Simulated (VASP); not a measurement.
# MgCl₂: relaxation under a pulling force, by pulling force on each of the two atoms

MgCl₂, molecule in box, 3 atoms in the cell. PBE; PAW potentials Cl, Mg (PBE set).

| Pulling force on each of the two atoms (eV/A) | Distance of the two atoms at the start (A) | Distance after relaxation (A) |
|---|---|---|
| 0 | 4.338 | 4.359 |
| 0.3 | 4.338 | 4.405 |
| 0.6 | 4.338 | 4.461 |
| 1 | 4.338 | 4.543 |
| 1.5 | 4.338 | 4.678 |
| 2 | 4.338 | 4.869 |

## Input of the first row

INCAR:
```
SYSTEM = MgCl2
PREC = Accurate
ENCUT = 520
EDIFF = 1E-6
ISMEAR = 0
SIGMA = 0.01
LREAL = .False.
LASPH = .True.
ALGO = Normal
NELM = 100
ISIF = 2
LWAVE = .False.
LCHARG = .False.
IBRION = 2
NSW = 60
EDIFFG = -0.02
ISYM = 0
```

KPOINTS:
```
k-points
0
Gamma
  1 1 1
```

POSCAR:
```
MgCl2
1.0
   10.0000000000      0.0000000000      0.0000000000
    0.0000000000     14.0000000000      0.0000000000
    0.0000000000      0.0000000000     10.0000000000
Cl Mg
2 1
Direct
    0.5480150000      0.6489714300      0.5507400000
    0.4545850000      0.3540285700      0.4560600000
    0.5010850000      0.5015428600      0.5033500000
```

Commands:
```
cat potpaw_PBE.64/Cl/POTCAR potpaw_PBE.64/Mg/POTCAR > POTCAR
mpirun -np 1 vasp_gam > vasp.out
```

Changes of the last row against the first:
```
+ EFOR = 0.43074 1.90366 0.43650 -0.43074 -1.90366 -0.43650 0.00000 0.00000 0.00000
```

VASP 6.6.1 took 150 s on 1 core (Intel Xeon Platinum 8488C (Sapphire Rapids)), a shared host.
